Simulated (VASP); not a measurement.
A convergence study with VASP on Ti (space group no. 194 when undisturbed): a few settings are varied, all else stays as given below, so the limit is that of these other settings. One atom is moved off its site, so that forces are finite.

```
Ti
1.0
    1.46762    -2.54200     0.00000
    1.46762     2.54200     0.00000
    0.00000     0.00000     4.65660
Ti
2
Direct
  0.33333   0.66667   0.26074
  0.66667   0.33333   0.75000
```

Method: LDA (Ceperley-Alder, Perdew-Zunger), VASP's LDA PAW potentials (set 64) (plane waves; VASP). The last row used: 300 eV cut-off, 19×19×11 Γ-centred mesh, tetrahedra with Blöchl corrections, potentials Ti_sv.

| setting | E (eV/atom) | pressure (GPa) | largest force (eV/Å) | irreducible k-points |
|---|---|---|---|---|
| 5×5×3 mesh | -8.4997 | -8.52 | 0.032 | 12 |
| 7×7×4 mesh | -8.4969 | -8.61 | 0.104 | 28 |
| 8×8×5 mesh | -8.4950 | -8.42 | 0.098 | 40 |
| 10×10×6 mesh | -8.4964 | -8.45 | 0.097 | 72 |
| 13×13×7 mesh | -8.4959 | -8.52 | 0.111 | 126 |
| 16×16×9 mesh | -8.4965 | -8.43 | 0.112 | 234 |
| 19×19×11 mesh | -8.4962 | -8.42 | 0.114 | 390 |

Left out are rungs that failed or repeat a setting and relaxations that didn't move; long series are thinned to 24 rows.

The structure is a typed Ti crystal (space group no. 194). The cell was not relaxed at this level, it is distorted from the ideal structure.
